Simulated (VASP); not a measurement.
# TiCo (Pm-3m) under biaxial strain in the (001) plane

How do stress and energy of TiCo follow biaxial strain in the (001) plane?

Program: VASP 6.6.1. Level of theory: PBEsol, no spin polarisation; plane waves and PAW (Co, Ti_sv); cell typed or built by script, in the first sound run; inputs show where later runs differ. Results are calculated unless marked as measured.

**1. Starting point**

Symmetry: Pm-3m, No. 221, cubic system. Conventional cell: a = 2.990 Å, b = 2.990 Å, c = 2.990 Å, α = 90.00°, β = 90.00°, γ = 90.00°. Co has 8 Ti at 2.59 Å nearest. Nearest to Ti lie 8 Co at 2.59 Å. Farther neighbours are not listed.

Structure file:

```cif
data_structure
_symmetry_space_group_name_H-M 'Pm-3m'
_symmetry_Int_Tables_number 221
_cell_length_a 2.9900
_cell_length_b 2.9900
_cell_length_c 2.9900
_cell_angle_alpha 90.000
_cell_angle_beta 90.000
_cell_angle_gamma 90.000
_cell_volume 26.73
loop_
_atom_site_label
_atom_site_type_symbol
_atom_site_symmetry_multiplicity
_atom_site_Wyckoff_symbol
_atom_site_fract_x
_atom_site_fract_y
_atom_site_fract_z
_atom_site_occupancy
Co1 Co 1 a 0.00000 0.00000 0.00000 1
Ti1 Ti 1 b 0.50000 0.50000 0.50000 1
```

**2. Relax the crystal, PBEsol**

The series starts from the cell that this level prefers, so that zero strain is near zero stress.

This step took 2 runs in a row; the last is shown.

Level: PBEsol, no spin polarisation; plane waves and PAW (Co, Ti_sv); cell typed or built by script.

INCAR

```
SYSTEM = TiCo
PREC = Accurate
ENCUT = 450
EDIFF = 1E-07
NELM = 120
ISMEAR = 1
SIGMA = 0.15
LREAL = .FALSE.
ALGO = Normal
GGA = PS
NBANDS = 16
LASPH = .TRUE.
LORBIT = 11
LWAVE = .FALSE.
LCHARG = .FALSE.
KPAR = 8
IBRION = 2
NSW = 40
ISIF = 3
EDIFFG = -0.005
POTIM = 0.4
```

POSCAR

```
TiCo
1.0
    2.9296782036      0.0000000000      0.0000000000
    0.0000000000      2.9296782036      0.0000000000
    0.0000000000      0.0000000000      2.9296782036
Co Ti
1 1
Direct
    0.0000000000      0.0000000000      0.0000000000
    0.5000000000      0.5000000000      0.5000000000
```

KPOINTS

```
Automatic mesh
0
Gamma
17 17 17
0 0 0
```

PAW data sets: Co and Ti_sv (PBE family, release 64).

The run is started by

```sh
$ mpirun -np 8 vasp_std
```

The program printed:

```text
[banner, memory and clock lines left out]
running    8 mpi-ranks, on    1 nodes
[...]
|                                                                             |
|           W    W    AA    RRRRR   N    N  II  N    N   GGGG   !!!           |
|           W    W   A  A   R    R  NN   N  II  NN   N  G    G  !!!           |
|           W    W  A    A  R    R  N N  N  II  N N  N  G       !!!           |
|           W WW W  AAAAAA  RRRRR   N  N N  II  N  N N  G  GGG   !            |
|           WW  WW  A    A  R   R   N   NN  II  N   NN  G    G                |
|           W    W  A    A  R    R  N    N  II  N    N   GGGG   !!!           |
|                                                                             |
|     For optimal performance we recommend to set                             |
|       NCORE = 2 up to number-of-cores-per-socket                            |
|     NCORE specifies how many cores store one orbital (NPAR=cpu/NCORE).      |
|     This setting can greatly improve the performance of VASP for DFT.       |
[...]
DAV:   8    -0.168897046507E+02   -0.55078E-07   -0.45445E-07  4280   0.505E-03
   2 F= -.16889705E+02 E0= -.16889933E+02  d E =-.673256E-05
 trial-energy change:   -0.000007  1 .order   -0.000011   -0.000047    0.000026
 step:   0.5685(harm=  0.6454)  dis= 0.00000  next Energy=   -16.889710 (dE=-0.126E-04)
[...]
N       E                     dE             d eps       ncg     rms          rms(c)
DAV:   1    -0.168898635553E+02   -0.15896E-03   -0.30717E-03  5632   0.791E-01    0.113E-01
DAV:   2    -0.168902265289E+02   -0.36297E-03   -0.36272E-03  5664   0.727E-01    0.256E-01
DAV:   3    -0.168897221264E+02    0.50440E-03   -0.24944E-03  7216   0.580E-01    0.366E-02
DAV:   4    -0.168897110341E+02    0.11092E-04   -0.42275E-05  6912   0.566E-02    0.158E-02
DAV:   5    -0.168897112605E+02   -0.22636E-06   -0.67155E-06  8000   0.137E-02    0.109E-02
DAV:   6    -0.168897119553E+02   -0.69479E-06   -0.21167E-06  8160   0.908E-03    0.551E-03
DAV:   7    -0.168897120855E+02   -0.13020E-06   -0.14976E-06  8184   0.894E-03    0.411E-04
DAV:   8    -0.168897120850E+02    0.46430E-09   -0.73128E-08  3416   0.208E-03
   3 F= -.16889712E+02 E0= -.16889939E+02  d E =-.141669E-04
[...]
reached required accuracy - stopping structural energy minimisation
```

It took 12 s on 8 MPI ranks of AMD EPYC 9R14 (Zen 4), shared host; peak memory 1.2 GiB.

Lines that name or quote the potential files are left out of all logs, and their timing lines are given in words.

OUTCAR, selected parts (step 2):

```text
  Total        0.0030285      0.0030285      0.0030285      0.0000000      0.0000000      0.0000000
  in kB        0.1931430      0.1931430      0.1931430      0.0000000      0.0000000      0.0000000
  external PRESSURE =       0.1931430 kB  Pullay stress =       0.0000000 kB

 POSITION                                       TOTAL-FORCE (eV/Angst)
 -----------------------------------------------------------------------------------
      0.00000      0.00000      0.00000         0.000000     -0.000000     -0.000000
      1.46438      1.46438      1.46438        -0.000000      0.000000      0.000000
 -----------------------------------------------------------------------------------
    total drift:                               -0.000000      0.000000      0.000000

  FREE ENERGIE OF THE ION-ELECTRON SYSTEM (eV)
  ---------------------------------------------------
  free  energy   TOTEN  =       -16.8897120850 eV

  energy  without entropy=      -16.8903919526  energy(sigma->0) =      -16.88993871

 reached required accuracy - stopping structural energy minimisation

[... 3 further parts left out ...]
[key lines of the parts left out:]
E-fermi :  10.5342
```

This run gave:

```
energy(sigma→0) of the program : -16.8899 eV
stress, compression positive   : xx, yy, zz 0.02, 0.02, 0.02 GPa
volume                         : 25.122 Å³
ionic steps                    : 3
```

**3. Strain along the normal, PBEsol**

One member in full: the plane is strained by -1.5 %, and the strain along the normal is moved by secant steps until the normal stress is under 0.012 GPa or five steps are spent; the atoms relax at each step.

This step took 3 runs, each at a new trial strain with the atoms of the one before; the last is shown.

Level: PBEsol, no spin polarisation; plane waves and PAW (Co, Ti_sv); cell typed or built by script.

INCAR, as its differences from that of step 2:

```diff
@@ -15,7 +15,7 @@
 LCHARG = .FALSE.
-KPAR = 8
-IBRION = 2
-NSW = 40
-ISIF = 3
-EDIFFG = -0.005
-POTIM = 0.4
+KPAR = 2
+IBRION = 1
+NSW = 25
+ISIF = 2
+EDIFFG = -0.004
+POTIM = 0.3
```

POSCAR

```
TiCo
1.0
    2.8848344310      0.0000000000      0.0000000000
    0.0000000000      2.8848344310      0.0000000000
    0.0000000000      0.0000000000      3.0021423490
Co Ti
1 1
Direct
    0.0000000000      0.0000000000      0.0000000000
    0.5000000000      0.5000000000      0.5000000000
```

KPOINTS is that of step 2.

The run is started by

```sh
$ mpirun -np 2 vasp_std
```

The program printed:

```text
[banner, memory and clock lines left out]
running    2 mpi-ranks, on    1 nodes
[...]
[... a notice as in an earlier step ...]

 LDA part: xc-table for (Slater+PW92), standard interpolation
 POSCAR, INCAR and KPOINTS ok, starting setup
[...]
entering main loop
       N       E                     dE             d eps       ncg     rms          rms(c)
DAV:   1     0.147912196918E+03    0.14791E+03   -0.94400E+03 13240   0.148E+03
DAV:   2    -0.690505442984E+01   -0.15482E+03   -0.15107E+03 14064   0.359E+02
DAV:   3    -0.189208090383E+02   -0.12016E+02   -0.11894E+02 21080   0.955E+01
DAV:   4    -0.193848919528E+02   -0.46408E+00   -0.46331E+00 15136   0.153E+01
[...]
DAV:  14    -0.168851013887E+02    0.58206E-05   -0.11020E-05 15976   0.322E-02    0.115E-02
DAV:  15    -0.168851000034E+02    0.13853E-05   -0.38593E-06 19344   0.185E-02    0.203E-03
DAV:  16    -0.168851000584E+02   -0.54956E-07   -0.13649E-07  7160   0.387E-03
   1 F= -.16885100E+02 E0= -.16884931E+02  d E =-.168851E+02
 BRION: g(F)=  0.000E+00 g(S)=  0.000E+00
 reached required accuracy - stopping structural energy minimisation
```

It took 40 s on 2 MPI ranks; peak memory 0.44 GiB; 78 s of CPU time.

Parts of OUTCAR (step 3):

```text
  Total        0.2544710      0.2544710      0.0014013      0.0000000      0.0000000      0.0000000
  in kB       16.3183328     16.3183328      0.0898630      0.0000000      0.0000000      0.0000000
  external PRESSURE =      10.9088429 kB  Pullay stress =       0.0000000 kB

 POSITION                                       TOTAL-FORCE (eV/Angst)
 -----------------------------------------------------------------------------------
      0.00000      0.00000      0.00000         0.000000      0.000000      0.000000
      1.44242      1.44242      1.50107         0.000000      0.000000      0.000000
 -----------------------------------------------------------------------------------
    total drift:                                0.000000      0.000000      0.000000

  FREE ENERGIE OF THE ION-ELECTRON SYSTEM (eV)
  ---------------------------------------------------
  free  energy   TOTEN  =       -16.8851000584 eV

  energy  without entropy=      -16.8845917715  energy(sigma->0) =      -16.88493063

[... 1 part as in an earlier step ...]

[... 3 further parts left out ...]
[key lines of the parts left out:]
E-fermi :  10.5985
```

Read from the output:

- energy(sigma→0) of the program: -16.8849 eV
- stress, compression positive: xx, yy, zz 1.63, 1.63, 0.01 GPa
- ionic steps: 1

**4. The whole series**

The other members went through these steps as far as the tables show, with the same cutoff and, step by step, the same mesh; 29 runs are not shown. The session took 0.74 core hours (wall time by ranks) on a shared machine.

| in-plane strain (%) | strain along the normal (%) | in-plane stress, tension positive (GPa) | energy above the unstrained row (meV/atom) |
| --- | --- | --- | --- |
| -2.000 | 3.335 | -2.223 | 3.989 |
| -1.500 | 2.505 | -1.632 | 2.472 |
| -1.000 | 1.626 | ? | ? |
| -0.500 | 0.777 | -0.688 | 0.403 |
| 0 | 0.000 | -0.002 | 0.000 |
| 0.500 | -0.740 | 0.712 | 0.287 |
| 1.000 | -1.533 | 1.243 | 1.216 |
| 1.500 | -2.385 | 1.586 | 2.388 |
| 2.000 | -3.177 | 2.067 | 3.651 |

**5. Stress from the known rows**

Fitting a parabola to the 8 known rows (e: strain in %) gives stress = − 0.02753 e² + 1.095 e + 0.04421 in GPa; the residuals are 0.096 GPa r.m.s.

For the withheld row, e = -1, the fit gives -1.078 GPa.

**6. Checking the prediction**

The calculation gives -1.195 GPa, so the prediction is 0.117 GPa too high, within twice the residual of the fit.

Slopes at zero strain, from cubics through all rows: strain ratio -1.574, stress over strain 124 GPa (the cubic misses the stress by 0.07 GPa r.m.s., so this slope is good to some per cent only).

**7. Outcome**

| Item | Value |
| --- | --- |
| error of the predicted stress | 0.117 GPa |
| ratio of normal to in-plane strain | -1.574 |
| biaxial modulus | 124 GPa |

**Reading.** As a check, the curvature of the energy gives 160 GPa for the same modulus (energy per volume = M × strain²), 29 % from the slope of the stress. These are static values: temperature and zero-point motion are left out. In a metal the slopes also depend on mesh and smearing, which were held through the series.

[Lines on the potential files, build, host, timing and source positions are cut from VASP's logs without a mark.]

[Logs are printed without paths, hosts, clocks, repeated set-up lines and the standing remarks that a program may print on its own settings, such as how far it seeks lower states.]

[Hosts, paths, dates, database ids (printed as entryN), source tags and the programs' standing remarks are cut or masked in the printed files.]

[In band tables of VASP the shares of atoms and orbitals are scaled to a sum of 1 inside the atoms' spheres.]
